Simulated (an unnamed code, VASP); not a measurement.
# Ta2NF2: VASP beside the unnamed code

One calculation is typed for both programs; each brings its own data sets. How far apart do they land? The cell is taken from a series of runs on this material, whose earlier steps may have relaxed, scaled, displaced or heated it; both programs get it as it stands.

Main program and level: unnamed code; plane waves, with VASP 6.6.1 beside it; PBEsol.

## (1) Starting point

The cell holds 15 atoms: 3 N, 6 Ta and 6 F. Cell: a = 5.638 Å, b = 5.638 Å, c = 33.200 Å, α = 90.0°, β = 90.0°, γ = 60.0°. It derives from Ta2NF2. Vacuum lies along c.

As a file:

```cif
data_structure
_symmetry_space_group_name_H-M 'P 1'
_symmetry_Int_Tables_number 1
_cell_length_a 5.6378
_cell_length_b 5.6378
_cell_length_c 33.2000
_cell_angle_alpha 90.000
_cell_angle_beta 90.000
_cell_angle_gamma 60.000
_cell_volume 913.89
loop_
_atom_site_label
_atom_site_type_symbol
_atom_site_fract_x
_atom_site_fract_y
_atom_site_fract_z
_atom_site_occupancy
N1 N 0.00000 0.00000 0.29458 1
N2 N 0.33333 0.33333 0.30120 1
N3 N 0.66667 0.66667 0.30783 1
Ta4 Ta 0.00579 0.32175 0.33108 1
Ta5 Ta 0.32175 0.67246 0.33108 1
Ta6 Ta 0.67246 0.00579 0.33108 1
Ta7 Ta 0.34491 0.99421 0.27133 1
Ta8 Ta 0.66088 0.34491 0.27133 1
Ta9 Ta 0.99421 0.66088 0.27133 1
F10 F 0.34718 0.99308 0.37073 1
F11 F 0.65974 0.34718 0.37073 1
F12 F 0.99308 0.65974 0.37073 1
F13 F 0.00692 0.31948 0.23168 1
F14 F 0.31948 0.67359 0.23168 1
F15 F 0.67359 0.00692 0.23168 1
```

## (2) VASP: single point, PBEsol, pair 1

A single point takes one fixed geometry, so differences don't come from the geometry; what else differs is listed under the comparison.

Lines of VASP's logs that name or quote its potential files are left out.

Contents of INCAR:

```
SYSTEM = Ta2NF2
PREC = Accurate
ENCUT = 520
EDIFF = 1E-06
NELM = 120
ISMEAR = 1
SIGMA = 0.15
LREAL = .FALSE.
ALGO = Normal
GGA = PS
NBANDS = 76
LASPH = .TRUE.
LORBIT = 11
LWAVE = .FALSE.
LCHARG = .FALSE.
ISIF = 2
LDIPOL = .TRUE.
IDIPOL = 3
DIPOL = 0.5 0.5 0.301
LVHAR = .TRUE.
GGA_COMPAT = .FALSE.
NELMDL = -8
KPAR = 4
```

Contents of POSCAR:

```
Ta2NF2
1.0
    4.8825111320      2.8189191165      0.0000000000
    0.0000000000      5.6378382328      0.0000000000
    0.0000000000      0.0000000000     33.2000000000
N Ta F
3 6 6
Direct
    0.9999996355      0.9999996355      0.2945784174
    0.3333329688      0.3333329688      0.3012048713
    0.6666663021      0.6666663021      0.3078313253
    0.0057896049      0.3217530299      0.3310790625
    0.3217530299      0.6724562716      0.3310790625
    0.6724562716      0.0057896049      0.3310790625
    0.3449129077      0.9942096660      0.2713306801
    0.6608763327      0.3449129077      0.2713306801
    0.9942096660      0.6608763327      0.2713306801
    0.3471812639      0.9930754879      0.3707336220
    0.6597421546      0.3471812639      0.3707336220
    0.9930754879      0.6597421546      0.3707336220
    0.0069237830      0.3194846737      0.2316761207
    0.3194846737      0.6735904497      0.2316761207
    0.6735904497      0.0069237830      0.2316761207
```

Contents of KPOINTS:

```
Automatic mesh
0
Gamma
9 9 1
0 0 0
```

The projector-augmented-wave data sets are N, Ta_pv and F (PBE family, release 64).

Run with:

```console
$ mpirun -np 4 vasp_std
```

Numbers of over 12 decimals in the logs are rounded to 6 here.

The log of the run:

```text
[banner, memory and clock lines left out]
running    4 mpi-ranks, on    1 nodes
 distrk:  each k-point on    1 cores,    4 groups
 distr:  one band on    1 cores,    1 groups

 POSCAR found type information on POSCAR N TaF
 POSCAR found :  3 types and      15 ions
|                                                                             |
|               ----> ADVICE to this user running VASP <----                  |
|                                                                             |
|     You enforced a specific xc type in the INCAR file but a different       |
|     [... a line on the potential file left out ...]
|     I HOPE YOU KNOW WHAT YOU ARE DOING!                                     |
|                                                                             |

 LDA part: xc-table for (Slater+PW92), standard interpolation
 POSCAR, INCAR and KPOINTS ok, starting setup
 FFT: planning ... GRIDC
 FFT: planning ... GRID_SOFT
 FFT: planning ... GRID
 WAVECAR not read
 entering main loop
       N       E                     dE             d eps       ncg     rms          rms(c)
DAV:   1     0.119131672153E+04    0.11913E+04   -0.60332E+04  2864   0.129E+03
DAV:   2     0.332517288148E+01   -0.11880E+04   -0.11588E+04  3148   0.331E+02
DAV:   3    -0.146540736636E+03   -0.14987E+03   -0.14810E+03  2700   0.118E+02
DAV:   4    -0.151621649219E+03   -0.50809E+01   -0.50148E+01  2792   0.230E+01
DAV:   5    -0.151792315152E+03   -0.17067E+00   -0.16945E+00  2848   0.374E+00
DAV:   6    -0.151798737232E+03   -0.64221E-02   -0.64072E-02  2864   0.724E-01
DAV:   7    -0.151799006628E+03   -0.26940E-03   -0.26913E-03  2848   0.137E-01
DAV:   8    -0.151799021229E+03   -0.14601E-04   -0.14589E-04  2712   0.303E-02    0.550E+01
DAV:   9    -0.137416297859E+03    0.14383E+02   -0.79164E+01  2776   0.324E+01    0.252E+01
DAV:  10    -0.136928165602E+03    0.48813E+00   -0.65263E+00  2736   0.101E+01    0.992E+00
DAV:  11    -0.136808110756E+03    0.12005E+00   -0.67337E-01  2832   0.366E+00    0.114E+00
DAV:  12    -0.136788487334E+03    0.19623E-01   -0.79027E-02  3088   0.132E+00    0.538E-01
DAV:  13    -0.136785576117E+03    0.29112E-02   -0.34506E-02  2840   0.737E-01    0.255E-01
DAV:  14    -0.136784265017E+03    0.13111E-02   -0.12557E-02  3000   0.436E-01    0.138E-01
[...]
DAV:  20    -0.136786278661E+03   -0.39982E-03   -0.60666E-05  2680   0.293E-02    0.540E-03
DAV:  21    -0.136786512662E+03   -0.23400E-03   -0.92735E-06  2424   0.104E-02    0.250E-03
DAV:  22    -0.136786620639E+03   -0.10798E-03   -0.59854E-06  2008   0.471E-03    0.145E-03
DAV:  23    -0.136786688195E+03   -0.67556E-04   -0.26344E-06  1880   0.256E-03    0.112E-03
DAV:  24    -0.136786708676E+03   -0.20481E-04   -0.10897E-06  1808   0.217E-03    0.489E-04
DAV:  25    -0.136786717275E+03   -0.85985E-05   -0.35797E-07  1852   0.118E-03    0.580E-04
DAV:  26    -0.136786720540E+03   -0.32646E-05   -0.16874E-07  1808   0.819E-04    0.232E-04
DAV:  27    -0.136786721174E+03   -0.63446E-06   -0.44556E-08  1704   0.736E-04
   1 F= -.13678672E+03 E0= -.13678596E+03  d E =-.227594E-02
```

Parts of OUTCAR (step 2):

```text
ion  position               nearest neighbor table
   1  1.000  1.000  0.295-   7 2.08   8 2.08   9 2.08   4 2.20   5 2.20   6 2.20
   2  0.333  0.333  0.301-   6 2.13   9 2.13   7 2.13   5 2.13   8 2.13   4 2.13
   3  0.667  0.667  0.308-   5 2.08   4 2.08   6 2.08   8 2.20   7 2.20   9 2.20
   4  0.006  0.322  0.331-   3 2.08   2 2.13   1 2.20  12 2.29  11 2.30  10 2.30   7 2.73   9 2.73
                             8 2.73   5 3.17   6 3.17   6 3.26   5 3.26   6 3.34   5 3.34
   5  0.322  0.672  0.331-   3 2.08   2 2.13   1 2.20  11 2.29  10 2.30  12 2.30   8 2.73   9 2.73
                             7 2.73   4 3.17   6 3.17   6 3.26   4 3.26   4 3.34   6 3.34
   6  0.672  0.006  0.331-   3 2.08   2 2.13   1 2.20  10 2.29  12 2.30  11 2.30   8 2.73   7 2.73
                             9 2.73   5 3.17   4 3.17   5 3.26   4 3.26   4 3.34   5 3.34
   7  0.345  0.994  0.271-   1 2.08   2 2.13   3 2.20  13 2.29  14 2.30  15 2.30   4 2.73   6 2.73
                             5 2.73   8 3.17   9 3.17   9 3.26   8 3.26   8 3.34   9 3.34
   8  0.661  0.345  0.271-   1 2.08   2 2.13   3 2.20  15 2.29  13 2.30  14 2.30   5 2.73   6 2.73
                             4 2.73   7 3.17   9 3.17   9 3.26   7 3.26   9 3.34   7 3.34
   9  0.994  0.661  0.271-   1 2.08   2 2.13   3 2.20  14 2.29  15 2.30  13 2.30   4 2.73   5 2.73
                             6 2.73   7 3.17   8 3.17   7 3.26   8 3.26   8 3.34   7 3.34
  10  0.347  0.993  0.371-   6 2.29   5 2.30   4 2.30
  11  0.660  0.347  0.371-   5 2.29   4 2.30   6 2.30
  12  0.993  0.660  0.371-   4 2.29   6 2.30   5 2.30
  13  0.007  0.319  0.232-   7 2.29   8 2.30   9 2.30
  14  0.319  0.674  0.232-   9 2.29   7 2.30   8 2.30
  15  0.674  0.007  0.232-   8 2.29   9 2.30   7 2.30

  LATTYP: Found a hexagonal cell.
 ALAT       =     5.6378382328
 C/A-ratio  =     5.8887819460

 Subroutine GETGRP returns: Found  6 space group operations
 (whereof  3 operations were pure point group operations)

The static configuration has the point symmetry C_3 .
 The point group associated with its full space group is S_6 .

 Found     15 irreducible k-points:

   k-points           NKPTS =     15   k-points in BZ     NKDIM =     15   number of bands    NBANDS=     76

   dimension x,y,z NGX =    42 NGY =   42 NGZ =  250
   dimension x,y,z NGXF=    84 NGYF=   84 NGZF=  500

   ENCUT  =  520.0 eV  38.22 Ry    6.18 a.u.  10.48 10.48 61.73*2*pi/ulx,y,z

   NELECT =     123.0000    total number of electrons

 k-points in reciprocal lattice and weights: Automatic mesh
   0.00000000  0.00000000  0.00000000       0.012
   0.11111111  0.00000000  0.00000000       0.074
   0.22222222  0.00000000  0.00000000       0.074
   0.33333333  0.00000000  0.00000000       0.074
   0.44444444  0.00000000  0.00000000       0.074
   0.22222222  0.11111111  0.00000000       0.074
   0.33333333  0.11111111  0.00000000       0.074
   0.22222222 -0.11111111  0.00000000       0.074
   0.44444444  0.11111111  0.00000000       0.074
[...]
0.33333333 -0.22222222  0.00000000       0.074
  -0.33333333  0.33333333  0.00000000       0.025

 dipolmoment           0.000000      0.000000      0.000003 electrons x Angstroem

 average (electrostatic) potential at core
       1 -72.8385       2 -73.0172       3 -72.8385       4 -45.3886       5 -45.3886
       6 -45.3886       7 -45.3886       8 -45.3886       9 -45.3886      10 -83.9464
      11 -83.9464      12 -83.9464      13 -83.9465      14 -83.9465      15 -83.9465

 E-fermi :  -1.5956

 k-point     1 :       0.0000    0.0000    0.0000
  band No.  band energies     occupation
    ...
     60      -3.2787      2.00000
     61      -3.2787      2.00000
     62      -3.1597      2.00000
     63      -2.1847      2.00000
     64      -1.7180      1.98818
     65      -0.8449     -0.00000
     66       0.0258     -0.00000
     67       0.0258     -0.00000
     68       0.5410     -0.00000
     69       0.5410     -0.00000
    ...

 k-point     2 :       0.1111    0.0000    0.0000
  band No.  band energies     occupation
    ...
     59      -3.4870      2.00000
     60      -2.8917      2.00000
     61      -2.7402      2.00000
     62      -2.4294      2.00000
     63      -2.0716      2.00007
     64      -1.4953      0.10317
     65      -0.9429     -0.00000
     66      -0.2688     -0.00000
     67       0.0150     -0.00000
     68       0.4293     -0.00000
    ...

 k-point     3 :       0.2222    0.0000    0.0000
  band No.  band energies     occupation
    ...
     59      -3.6275      2.00000
     60      -2.4573      2.00000
     61      -2.1837      2.00000
     62      -1.8878      2.01885
     63      -1.6388      1.46634
     64      -1.0228     -0.00000
     65      -1.0194     -0.00000
     66      -0.5746     -0.00000
     67       0.0127     -0.00000
     68       0.2838     -0.00000
    ...

  Total       -1.3021818     -1.3021818      2.3812931     -0.0000000      0.0000000      0.0000000
  in kB       -2.2829072     -2.2829072      4.1747407     -0.0000001      0.0000000      0.0000000
  external PRESSURE =      -0.1303579 kB  Pullay stress =       0.0000000 kB

  energy-cutoff  :      520.00
  volume of cell :      913.89
      direct lattice vectors                 reciprocal lattice vectors
     4.882511132  2.818919117  0.000000000     0.204812641  0.000000000  0.000000000
     0.000000000  5.637838233  0.000000000    -0.102406321  0.177372950  0.000000000
     0.000000000  0.000000000 33.200000000     0.000000000  0.000000000  0.030120482

 POSITION                                       TOTAL-FORCE (eV/Angst)
 -----------------------------------------------------------------------------------
      4.88251      8.45675      9.78000        -0.000000     -0.000000      0.148976
      1.62750      2.81892     10.00000        -0.000000     -0.000000     -0.000000
      3.25501      5.63784     10.22000        -0.000000     -0.000000     -0.148976
      0.02827      1.83031     10.99182        -0.017609     -0.637048      0.533991
      1.57096      4.69820     10.99182        -0.542896      0.333773      0.533991
      3.28328      1.92824     10.99182         0.560504      0.303275      0.533991
      1.68404      6.57747      9.00818         0.542896     -0.333773     -0.533991
      3.22674      3.80752      9.00818         0.017609      0.637048     -0.533991
      4.85424      6.52851      9.00818        -0.560504     -0.303275     -0.533991
      1.69512      6.57747     12.30836         0.020022      0.112193     -0.025647
      3.22120      3.81711     12.30836        -0.107173     -0.038756     -0.025647
      4.84870      6.51892     12.30836         0.087150     -0.073436     -0.025647
      0.03381      1.82072      7.69165         0.107173      0.038756      0.025647
      1.55989      4.69820      7.69165        -0.020022     -0.112193      0.025647
      3.28881      1.93783      7.69165        -0.087150      0.073436      0.025647
 -----------------------------------------------------------------------------------
    total drift:                                0.023761      0.041155     -0.016621

  FREE ENERGIE OF THE ION-ELECTRON SYSTEM (eV)
  ---------------------------------------------------
  free  energy   TOTEN  =      -136.7867211740 eV

  energy  without entropy=     -136.7844452382  energy(sigma->0) =     -136.78596253

 vacuum level on the upper side and lower side of the slab         2.029         2.029

 total charge
# of ion       s       p       d       tot
------------------------------------------
    1        1.231   2.545   0.000   3.776
    2        1.229   2.554   0.000   3.782
    3        1.231   2.545   0.000   3.776
    4        0.269   6.172   2.577   9.018
    5        0.269   6.172   2.577   9.018
    6        0.269   6.172   2.577   9.018
    7        0.269   6.172   2.577   9.018
    8        0.269   6.172   2.577   9.018
    9        0.269   6.172   2.577   9.018
   10        1.736   4.324   0.000   6.060
   11        1.736   4.324   0.000   6.060
   12        1.736   4.324   0.000   6.060
   13        1.736   4.324   0.000   6.060
   14        1.736   4.324   0.000   6.060
   15        1.736   4.324   0.000   6.060
--------------------------------------------------
tot         15.720  70.620  15.465 101.805

[... 3 further parts left out ...]
```

This run has no spin polarisation. Its electron count is odd, so without a moment it is a metal by construction.

(Continued in part 2 of 2.)

[Lines on the potential files, build, host, timing and source positions are cut from VASP's logs without a mark.]

[Logs are printed without paths, hosts, clocks, repeated set-up lines and the standing remarks that a program may print on its own settings, such as how far it seeks lower states.]

[Hosts, paths, dates, database ids (printed as entryN), source tags and the programs' standing remarks are cut or masked in the printed files.]

[VASP runs that did not converge can be left out without a line of their own.]
